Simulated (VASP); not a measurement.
A VASP calculation is set up with these files.

File KPOINTS:
```
Automatic mesh
0
Gamma
10 10 10
0 0 0
```

POSCAR:
```
NbC
1
    0.0000000000     2.2797000000     2.2797000000
    2.2797000000     0.0000000000     2.2797000000
    2.2797000000     2.2797000000     0.0000000000
Nb C
1 1
Direct
 -0.0153528973   0.0153528973   0.0372856078
  0.5000000000   0.5000000000   0.5000000000
```

**INCAR**
```
SYSTEM = NbC
PREC = Accurate
ENCUT = 520
EDIFF = 1E-6
NELM = 100
ALGO = Normal
LREAL = .FALSE.
LASPH = .TRUE.
ISMEAR = 1
SIGMA = 0.1
GGA = PE
LMAXMIX = 4
LWAVE = .FALSE.
LCHARG = .FALSE.
ISIF = 2
IBRION = 2
NSW = 0
EDIFFG = -0.01
```

POTCAR, in this order: Nb_sv C (PBE.64 set). Program: vasp_std.

The resulting files:

### standard output
```
 POSCAR found type information on POSCAR NbC
 POSCAR found :  2 types and       2 ions
 Reading from existing POTCAR
 Reading from existing POTCAR
 LDA part: xc-table for (Slater+PW92), standard interpolation
 POSCAR, INCAR and KPOINTS ok, starting setup
 WAVECAR not read
 entering main loop
       N       E                     dE             d eps       ncg     rms          rms(c)
DAV:   1     0.140898702123E+03    0.14090E+03   -0.90770E+03  6776   0.141E+03
DAV:   2    -0.146618310612E+02   -0.15556E+03   -0.14893E+03  7804   0.490E+02
DAV:   3    -0.236048347180E+02   -0.89430E+01   -0.86087E+01 10044   0.918E+01
DAV:   4    -0.242069276924E+02   -0.60209E+00   -0.59930E+00 10500   0.240E+01
DAV:   5    -0.242306747325E+02   -0.23747E-01   -0.23723E-01 10660   0.395E+00    0.125E+01
DAV:   6    -0.206097654169E+02    0.36209E+01   -0.20524E+01 10460   0.384E+01    0.392E+00
DAV:   7    -0.204385840010E+02    0.17118E+00   -0.98036E-01  9888   0.102E+01    0.216E+00
DAV:   8    -0.204324190060E+02    0.61650E-02   -0.12974E-01 10000   0.414E+00    0.635E-01
DAV:   9    -0.204302774060E+02    0.21416E-02   -0.17011E-02  9796   0.131E+00    0.305E-01
DAV:  10    -0.204306712460E+02   -0.39384E-03   -0.12779E-03 10228   0.462E-01    0.734E-02
DAV:  11    -0.204306283491E+02    0.42897E-04   -0.27691E-04  9368   0.127E-01    0.218E-02
DAV:  12    -0.204306299309E+02   -0.15818E-05   -0.19115E-05 10228   0.520E-02    0.509E-03
DAV:  13    -0.204306294882E+02    0.44268E-06   -0.80587E-07  6604   0.120E-02
   1 F= -.20430629E+02 E0= -.20430848E+02  d E =0.655614E-03
```

File OUTCAR:
```
------------------------ aborting loop because EDIFF is reached ----------------------------------------
  FORCE on cell =-STRESS in cart. coord.  units (eV):
  Direction    XX          YY          ZZ          XY          YZ          ZX
  --------------------------------------------------------------------------------------
  Total       -1.4049783     -1.8901911     -2.0227808      0.0057559      0.0000000      0.0000000
  in kB      -94.9985804   -127.8065800   -136.7717234      0.3891917      0.0000000      0.0000000
  external PRESSURE =    -119.8589613 kB  Pullay stress =       0.0000000 kB
  volume of cell :       23.70
      direct lattice vectors                 reciprocal lattice vectors
     0.000000000  2.279700000  2.279700000    -0.219327104  0.219327104  0.219327104
     2.279700000  0.000000000  2.279700000     0.219327104 -0.219327104  0.219327104
     2.279700000  2.279700000  0.000000000     0.219327104  0.219327104 -0.219327104
  FREE ENERGIE OF THE ION-ELECTRON SYSTEM (eV)
  ---------------------------------------------------
  free  energy   TOTEN  =       -20.4306294882 eV

  energy  without entropy=      -20.4312851022  energy(sigma->0) =      -20.43084803
```
(Selected blocks of OUTCAR.)

**Question.** The run ends quietly. Is anything wrong with it?

**Answer.** The cause: NSW = 0, so the ions never move. The run ends without an error. Against the sound run, the energy per atom (σ→0) rises by 0.036 eV/atom; the pressure rises by 1.86 GPa. To mend it, set NSW = 40.

The mended run (PBE GGA, plane waves, VASP's PBE PAW potentials (set 64)) converges, and its OSZICAR ends with
```
   5 F= -.20502956E+02 E0= -.20503126E+02  d E =-.111706E-04
```

The compound is NbC in the rock salt structure. The cell was not relaxed at this level, atoms are displaced from their ideal sites. The electron count is odd and the run is not spin-polarised, which forces a metal.
